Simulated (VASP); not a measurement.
Computed with PBE GGA, VASP's PBE PAW potentials (set 64) (plane waves; VASP).

VASP ran on this input.

### POSCAR
```
Ir, (111) planes slid
1
    2.7152900000     0.0000000000     0.0000000000
   -1.3576450000     2.3515100000     0.0000000000
   -0.6788230000    -0.3919180000    19.9532250000
Ir
9
Direct
  0.0000330000   0.0000170000   0.0001000000
  0.7037370000   0.3518690000   0.1112110000
  0.4074410000   0.7037200000   0.2223220000
  1.1111440000   1.0555720000   0.3334330000
  0.8148480000   0.4074240000   0.4445440000
  0.5185520000   0.7592760000   0.5556560000
  1.2222560000   1.1111280000   0.6667670000
  0.9259590000   0.4629800000   0.7778780000
  0.6296630000   0.8148310000   0.8889890000
```

INCAR:
```
! general
SYSTEM  = Ir, (111) planes slid
PREC    = Normal
ENCUT   = 400   ! plane-wave cut-off (eV)
LREAL   = Auto   ! projection in real space or not
LASPH   = T
SYMPREC = 1E-4

! electronic loop
EDIFF   = 1E-5
NELM    = 100
NELMIN  = 4
ALGO    = Normal
LMAXMIX = 6

! smearing
ISMEAR  = 1
SIGMA   = 0.1   ! width (eV)

! functional
GGA     = PE   ! PBE

! ions
IBRION  = 2
NSW     = 0   ! most ionic steps
ISIF    = 2   ! forces and stress, cell fixed
EDIFFG  = -0.03   ! ionic stop

! output
LWAVE   = T
LCHARG  = F
```

### KPOINTS
```
K-points
0
Gamma
 14 14 2
```

POTCAR, in this order: Ir (PBE.64 set). Program: vasp_std.

The resulting files:

File OSZICAR:
```
       N       E                     dE             d eps       ncg     rms          rms(c)
DAV:   1     0.797354687428E+03    0.79735E+03   -0.30270E+04 10960   0.137E+03
DAV:   2    -0.239924444687E+02   -0.82135E+03   -0.79176E+03 11104   0.480E+02
DAV:   3    -0.798820881897E+02   -0.55890E+02   -0.52492E+02 15000   0.118E+02
DAV:   4    -0.834448719861E+02   -0.35628E+01   -0.33484E+01 15216   0.279E+01
DAV:   5    -0.835927907280E+02   -0.14792E+00   -0.14632E+00 13856   0.436E+00    0.460E+01
DAV:   6    -0.797703264110E+02    0.38225E+01   -0.96482E+00 14920   0.217E+01    0.203E+01
DAV:   7    -0.126966027576E+03   -0.47196E+02   -0.24622E+02 21624   0.123E+02    0.771E+01
DAV:   8    -0.852695450656E+02    0.41696E+02   -0.64241E+01 19304   0.575E+01    0.329E+01
DAV:   9    -0.813516994627E+02    0.39178E+01   -0.23337E+01 17872   0.321E+01    0.168E+01
DAV:  10    -0.786547873167E+02    0.26969E+01   -0.25129E+01 19720   0.293E+01    0.569E+00
DAV:  11    -0.789529061317E+02   -0.29812E+00   -0.33680E+00 15664   0.799E+00    0.528E+00
DAV:  12    -0.787626481741E+02    0.19026E+00   -0.82574E-01 18072   0.618E+00    0.265E+00
DAV:  13    -0.787091015190E+02    0.53547E-01   -0.34717E-01 18936   0.396E+00    0.129E+00
DAV:  14    -0.787119683614E+02   -0.28668E-02   -0.32317E-02 14432   0.111E+00    0.106E+00
DAV:  15    -0.787177642213E+02   -0.57959E-02   -0.40118E-02 18992   0.145E+00    0.101E+00
DAV:  16    -0.787175552695E+02    0.20895E-03   -0.18995E-02 18280   0.107E+00    0.835E-01
DAV:  17    -0.787164553962E+02    0.10999E-02   -0.19488E-03 17232   0.351E-01    0.791E-01
DAV:  18    -0.787122860996E+02    0.41693E-02   -0.55265E-03 20104   0.467E-01    0.528E-01
DAV:  19    -0.787109837954E+02    0.13023E-02   -0.15662E-03 18008   0.227E-01    0.377E-01
DAV:  20    -0.787107264936E+02    0.25730E-03   -0.18489E-04 14984   0.714E-02    0.334E-01
DAV:  21    -0.787103322026E+02    0.39429E-03   -0.29576E-04 14384   0.939E-02    0.260E-01
DAV:  22    -0.787100058864E+02    0.32632E-03   -0.40549E-04 16872   0.112E-01    0.173E-01
DAV:  23    -0.787097755676E+02    0.23032E-03   -0.74233E-04 16584   0.160E-01    0.575E-02
DAV:  24    -0.787097670725E+02    0.84951E-05   -0.75426E-05 12320   0.478E-02
   1 F= -.78709767E+02 E0= -.78710794E+02  d E =0.307931E-02
```

### OUTCAR
```
------------------------ aborting loop because EDIFF is reached ----------------------------------------
  FORCE on cell =-STRESS in cart. coord.  units (eV):
  Direction    XX          YY          ZZ          XY          YZ          ZX
  --------------------------------------------------------------------------------------
  Total        8.6263638      7.5730675     14.2462162      0.9121808      2.1384831      3.7039615
  in kB      108.4831283     95.2371218    179.1570756     11.4713721     26.8930625     46.5801520
  external PRESSURE =     127.6257752 kB  Pullay stress =       0.0000000 kB
  volume of cell :      127.40
      direct lattice vectors                 reciprocal lattice vectors
     2.715290000  0.000000000  0.000000000     0.368284787  0.212629332  0.016705743
    -1.357645000  2.351510000  0.000000000     0.000000000  0.425258664  0.008352862
    -0.678823000 -0.391918000 19.953225000     0.000000000  0.000000000  0.050117212
 POSITION                                       TOTAL-FORCE (eV/Angst)
 -----------------------------------------------------------------------------------
     -0.00000      0.00000      0.00200         0.960850      0.554747      3.184879
      1.35764      0.78384      2.21902         0.167765      0.096859      0.001234
      0.00000      1.56767      4.43604         0.056015      0.032340     -0.006480
     -0.00000     -0.00000      6.65306         0.000112      0.000065     -0.003431
      1.35764      0.78384      8.87009         0.000000     -0.000000      0.000000
     -0.00000      1.56767     11.08713        -0.000112     -0.000065      0.003431
      0.00000      0.00000     13.30415        -0.056015     -0.032340      0.006480
      1.35764      0.78384     15.52117        -0.167765     -0.096859     -0.001234
      0.00000      1.56767     17.73820        -0.960850     -0.554747     -3.184879
 -----------------------------------------------------------------------------------
    total drift:                                0.000283      0.000001      0.000454
  FREE ENERGIE OF THE ION-ELECTRON SYSTEM (eV)
  ---------------------------------------------------
  free  energy   TOTEN  =       -78.7097670725 eV

  energy  without entropy=      -78.7128463810  energy(sigma->0) =      -78.71079351
```
(Selected blocks of OUTCAR.)

The cell is a supercell, built from Ir (fcc). VASP warned that the highest band is occupied, so more bands are needed.
